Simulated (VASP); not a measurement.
Consider the following.

```
CELL_PARAMETERS angstrom
      0.00000     2.51046     2.51046
      2.51046     0.00000     2.51046
      2.51046     2.51046     0.00000
ATOMIC_POSITIONS crystal
  Hf 0.00000 0.00000 0.00000
  O  0.25000 0.25000 0.25000
  O  0.75000 0.75000 0.75000
```

Level of theory: PBEsol GGA, VASP's PBE PAW potentials (set 64) (plane waves; VASP). Run with 600 eV cut-off, 8×8×8 Γ-centred mesh, Gaussian smearing of 0.050 eV, potentials Hf_pv O.

Each relaxation starts from this cell; other phases were not tried.

**Question.** The cell is relaxed at 2 GPa. What happens?

**Answer.** The volume per atom goes from 10.55 to 10.46 Å³ (-0.8 %), and the cell becomes a = b = c = 5.007 Å, α = β = γ = 90.00°, space group Fm-3m. The gap on the mesh goes from 3.75 to 3.77 eV.

**Question.** The cell is relaxed at 30 GPa. What happens?

**Answer.** The volume per atom goes from 10.55 to 9.62 Å³ (-8.8 %), and the cell becomes a = 4.8695 Å, b = 4.8695 Å, c = 4.8695 Å, α = 90.00°, β = 90.00°, γ = 90.00°, space group Fm-3m. The gap on the mesh goes from 3.75 to 3.98 eV.

Failed runs are left out, and for metals the shear rows, which the mesh's noise covers.

The compound is HfO2 in the fluorite structure, the high-temperature cubic form, which is unstable at 0 K; the monoclinic form is the stable one.
